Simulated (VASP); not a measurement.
OSZICAR of a VASP run on SnS₂ (space group P6_3mc):

File OSZICAR:
```
       N       E                     dE             d eps       ncg     rms          rms(c)
DAV:   1     0.468447641887E+03    0.46845E+03   -0.21184E+04   903   0.178E+03
DAV:   2     0.357742314509E+02   -0.43267E+03   -0.42210E+03   944   0.484E+02
DAV:   3    -0.280642482436E+02   -0.63838E+02   -0.62321E+02  1075   0.165E+02
DAV:   4    -0.310570404738E+02   -0.29928E+01   -0.29810E+01  1029   0.400E+01
DAV:   5    -0.311669588875E+02   -0.10992E+00   -0.10987E+00  1229   0.750E+00    0.126E+01
DAV:   6    -0.302196852806E+02    0.94727E+00   -0.20343E+00  1223   0.130E+01    0.868E+00
DAV:   7    -0.301397928052E+02    0.79892E-01   -0.76365E-01  1226   0.481E+00    0.130E+00
DAV:   8    -0.301219845394E+02    0.17808E-01   -0.11237E-01  1213   0.285E+00    0.901E-01
DAV:   9    -0.301216895756E+02    0.29496E-03   -0.65340E-03  1136   0.441E-01    0.217E-01
DAV:  10    -0.301216277391E+02    0.61837E-04   -0.89475E-04  1254   0.283E-01    0.166E-01
DAV:  11    -0.301216132531E+02    0.14486E-04   -0.17813E-04  1098   0.766E-02    0.426E-02
DAV:  12    -0.301216125785E+02    0.67465E-06   -0.97955E-06  1048   0.213E-02
   1 F= -.30121613E+02 E0= -.30121613E+02  d E =-.301216E+02
       N       E                     dE             d eps       ncg     rms          rms(c)
DAV:   1    -0.301337992024E+02   -0.12186E-01   -0.35629E-01  1030   0.436E+00    0.634E-01
DAV:   2    -0.301269505631E+02    0.68486E-02   -0.21975E-02  1060   0.156E+00    0.305E-01
DAV:   3    -0.301247180575E+02    0.22325E-02   -0.58313E-03  1138   0.628E-01    0.150E-01
DAV:   4    -0.301243449865E+02    0.37307E-03   -0.10033E-03  1269   0.296E-01    0.513E-02
DAV:   5    -0.301243091247E+02    0.35862E-04   -0.19976E-04  1254   0.122E-01    0.180E-02
DAV:   6    -0.301243093248E+02   -0.20013E-06   -0.41540E-05  1099   0.588E-02    0.825E-03
DAV:   7    -0.301243093045E+02    0.20355E-07   -0.13324E-06   687   0.114E-02
   2 F= -.30124309E+02 E0= -.30124309E+02  d E =-.269673E-02
       N       E                     dE             d eps       ncg     rms          rms(c)
DAV:   1    -0.301275075577E+02   -0.31982E-02   -0.10488E-01   998   0.238E+00    0.343E-01
DAV:   2    -0.301255039732E+02    0.20036E-02   -0.66574E-03  1061   0.881E-01    0.166E-01
DAV:   3    -0.301248417844E+02    0.66219E-03   -0.17376E-03  1139   0.351E-01    0.821E-02
DAV:   4    -0.301247341205E+02    0.10766E-03   -0.31974E-04  1245   0.162E-01    0.277E-02
DAV:   5    -0.301247236987E+02    0.10422E-04   -0.59014E-05  1233   0.660E-02    0.991E-03
DAV:   6    -0.301247238003E+02   -0.10164E-06   -0.12787E-05  1043   0.320E-02    0.449E-03
DAV:   7    -0.301247238001E+02    0.23647E-09   -0.42820E-07   637   0.629E-03
   3 F= -.30124724E+02 E0= -.30124724E+02  d E =-.311122E-02
       N       E                     dE             d eps       ncg     rms          rms(c)
DAV:   1    -0.301309756711E+02   -0.62519E-02   -0.18726E-01  1092   0.480E+00    0.448E-01
DAV:   2    -0.301266745798E+02    0.43011E-02   -0.15952E-02  1137   0.151E+00    0.228E-01
DAV:   3    -0.301252630224E+02    0.14116E-02   -0.40053E-03  1141   0.740E-01    0.673E-02
DAV:   4    -0.301252125476E+02    0.50475E-04   -0.42537E-04  1103   0.145E-01    0.367E-02
DAV:   5    -0.301251909624E+02    0.21585E-04   -0.28425E-05  1229   0.524E-02    0.138E-02
DAV:   6    -0.301251896405E+02    0.13219E-05   -0.81174E-06  1048   0.213E-02    0.455E-03
DAV:   7    -0.301251895848E+02    0.55725E-07   -0.63131E-07   644   0.666E-03
   4 F= -.30125190E+02 E0= -.30125190E+02  d E =-.465785E-03
       N       E                     dE             d eps       ncg     rms          rms(c)
DAV:   1    -0.301252002298E+02   -0.10589E-04   -0.29987E-04  1106   0.192E-01    0.183E-02
DAV:   2    -0.301251934323E+02    0.67974E-05   -0.25252E-05  1167   0.599E-02    0.930E-03
DAV:   3    -0.301251911599E+02    0.22724E-05   -0.62711E-06  1072   0.296E-02    0.263E-03
DAV:   4    -0.301251910854E+02    0.74499E-07   -0.70510E-07   539   0.659E-03
   5 F= -.30125191E+02 E0= -.30125191E+02  d E =-.467285E-03
       N       E                     dE             d eps       ncg     rms          rms(c)
DAV:   1    -0.301263905894E+02   -0.11994E-02   -0.88183E-02   936   0.201E+00    0.220E-01
DAV:   2    -0.301259955406E+02    0.39505E-03   -0.60911E-03   987   0.732E-01    0.110E-01
DAV:   3    -0.301257759009E+02    0.21964E-03   -0.46597E-04  1230   0.217E-01    0.646E-02
DAV:   4    -0.301256906461E+02    0.85255E-04   -0.18654E-04  1384   0.132E-01    0.197E-02
DAV:   5    -0.301256894379E+02    0.12082E-05   -0.40124E-05  1102   0.463E-02    0.983E-03
DAV:   6    -0.301256891490E+02    0.28897E-06   -0.18734E-06   722   0.116E-02
   6 F= -.30125689E+02 E0= -.30125689E+02  d E =-.498064E-03
       N       E                     dE             d eps       ncg     rms          rms(c)
DAV:   1    -0.301271420508E+02   -0.14526E-02   -0.12864E-01   944   0.242E+00    0.266E-01
DAV:   2    -0.301265416552E+02    0.60040E-03   -0.87075E-03   987   0.880E-01    0.132E-01
DAV:   3    -0.301262233359E+02    0.31832E-03   -0.69296E-04  1223   0.261E-01    0.785E-02
DAV:   4    -0.301261008001E+02    0.12254E-03   -0.26113E-04  1384   0.156E-01    0.234E-02
DAV:   5    -0.301260984548E+02    0.23454E-05   -0.54278E-05  1142   0.545E-02    0.113E-02
DAV:   6    -0.301260981144E+02    0.34035E-06   -0.28228E-06   838   0.135E-02
   7 F= -.30126098E+02 E0= -.30126098E+02  d E =-.907029E-03
       N       E                     dE             d eps       ncg     rms          rms(c)
DAV:   1    -0.301304193399E+02   -0.43209E-02   -0.51397E-01   944   0.485E+00    0.534E-01
DAV:   2    -0.301280595666E+02    0.23598E-02   -0.34779E-02   981   0.173E+00    0.264E-01
DAV:   3    -0.301267984895E+02    0.12611E-02   -0.26728E-03  1238   0.508E-01    0.158E-01
DAV:   4    -0.301262911861E+02    0.50730E-03   -0.10747E-03  1341   0.319E-01    0.463E-02
DAV:   5    -0.301262860673E+02    0.51188E-05   -0.23296E-04  1086   0.113E-01    0.231E-02
DAV:   6    -0.301262844222E+02    0.16451E-05   -0.12890E-05  1140   0.278E-02    0.998E-03
DAV:   7    -0.301262840697E+02    0.35251E-06   -0.26365E-06   797   0.199E-02
   8 F= -.30126284E+02 E0= -.30126284E+02  d E =-.109298E-02
       N       E                     dE             d eps       ncg     rms          rms(c)
DAV:   1    -0.301277451383E+02   -0.14607E-02   -0.96462E-02  1048   0.256E+00    0.242E-01
DAV:   2    -0.301269597535E+02    0.78538E-03   -0.65814E-03  1177   0.820E-01    0.121E-01
DAV:   3    -0.301266625280E+02    0.29723E-03   -0.73085E-04  1137   0.279E-01    0.613E-02
DAV:   4    -0.301265962379E+02    0.66290E-04   -0.16446E-04  1341   0.115E-01    0.212E-02
DAV:   5    -0.301265901676E+02    0.60703E-05   -0.16283E-05  1213   0.386E-02    0.680E-03
DAV:   6    -0.301265899617E+02    0.20592E-06   -0.23881E-06   755   0.121E-02
   9 F= -.30126590E+02 E0= -.30126590E+02  d E =-.305892E-03
       N       E                     dE             d eps       ncg     rms          rms(c)
DAV:   1    -0.301269693836E+02   -0.37922E-03   -0.25407E-02  1048   0.132E+00    0.124E-01
DAV:   2    -0.301267624815E+02    0.20690E-03   -0.17313E-03  1177   0.421E-01    0.617E-02
DAV:   3    -0.301266839384E+02    0.78543E-04   -0.19455E-04  1144   0.144E-01    0.312E-02
DAV:   4    -0.301266667469E+02    0.17192E-04   -0.42952E-05  1341   0.585E-02    0.110E-02
DAV:   5    -0.301266651082E+02    0.16387E-05   -0.41009E-06   837   0.202E-02    0.347E-03
DAV:   6    -0.301266650695E+02    0.38685E-07   -0.87083E-07   581   0.792E-03
  10 F= -.30126665E+02 E0= -.30126665E+02  d E =-.381000E-03
       N       E                     dE             d eps       ncg     rms          rms(c)
DAV:   1    -0.301278599731E+02   -0.11949E-02   -0.10152E-01  1048   0.263E+00    0.248E-01
DAV:   2    -0.301270383289E+02    0.82164E-03   -0.69193E-03  1177   0.839E-01    0.123E-01
DAV:   3    -0.301267255820E+02    0.31275E-03   -0.76974E-04  1151   0.287E-01    0.623E-02
DAV:   4    -0.301266563239E+02    0.69258E-04   -0.17206E-04  1341   0.118E-01    0.218E-02
DAV:   5    -0.301266499805E+02    0.63433E-05   -0.17058E-05  1244   0.392E-02    0.693E-03
DAV:   6    -0.301266497623E+02    0.21824E-06   -0.24687E-06   727   0.124E-02
  11 F= -.30126650E+02 E0= -.30126650E+02  d E =-.365693E-03
```

Question: Which electronic solver shows in the log?

Answer: It is blocked Davidson (ALGO = Normal, or the opening steps of other solvers). The INCAR had ALGO = Normal.

Question: Can the final energy be trusted as converged?

Answer: Self-consistency was reached. It stopped with EDIFF = 1E-6, NELM = 100, NSW = 60 and EDIFFG = -0.02 after 11 ionic steps (LDA (Ceperley-Alder, Perdew-Zunger), plane waves, VASP's LDA PAW potentials (set 64)).

The structure comes from a computed database's SnS2 entry (P6_3mc); how it stands against other phases isn't given here. This run relaxes it. Symmetry was kept, so distortions that lower it aren't found. The start is the result of an earlier pass.
